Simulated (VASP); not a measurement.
VASP runs on Zr (space group P6_3/mmc) share one base input (PBE GGA, plane waves, VASP's PBE PAW potentials (set 64)) and change the settings named in each case.

INCAR:
```
# general
SYSTEM  = Zr
PREC    = Accurate
ENCUT   = 300
LREAL   = .FALSE.   # projection in real space or not
LASPH   = .TRUE.

# electronic loop
EDIFF   = 1E-6   # SCF stop (eV)
NELM    = 100   # most electronic steps
ALGO    = Normal
LMAXMIX = 4   # l cut-off of mixed one-centre charges

# smearing
ISMEAR  = -1
SIGMA   = 0.1

# functional
GGA     = PE   # PBE

# ions
ISIF    = 2   # forces and stress, cell fixed

# output
LWAVE   = .FALSE.
LCHARG  = .FALSE.
```

POSCAR:
```
Zr
5.1189460
  0.6262746276   0.0000000000   0.0000000000
 -0.3131373138   0.5423696597   0.0000000000
  0.0000000000   0.0000000000   1.0000000000
Zr
2
Cartesian
 -0.0000003131   0.3615799539   0.2500000000
  0.3131376270   0.1807897058   0.7500000000
```

### KPOINTS
```
K-points
0
Gamma
16 16 9
0 0 0
```

POTCAR, in this order: Zr_sv (PBE.64 set). Program: vasp_std.

Problem. The input is changed, and against the base run the pressure falls by 0.03 GPa. What was changed between the two runs?
A. KPOINTS 6×6×3 Γ-centred mesh
B. GGA = PS
C. GGA_COMPAT = .FALSE., LNONCOLLINEAR = .TRUE., LSORBIT = .TRUE., MAGMOM = 0.0 0.0 0.0 0.0 0.0 0.0, program vasp_ncl

Solution. C, GGA_COMPAT = .FALSE., LNONCOLLINEAR = .TRUE., LSORBIT = .TRUE., MAGMOM = 0.0 0.0 0.0 0.0 0.0 0.0, program vasp_ncl

At this cut-off the stress carries a Pulay error, which pulls relaxed volumes low.

The structure comes from a computed database's Zr entry; how it stands against other phases isn't given here. The cell was not relaxed at this level, and it may have been scaled.
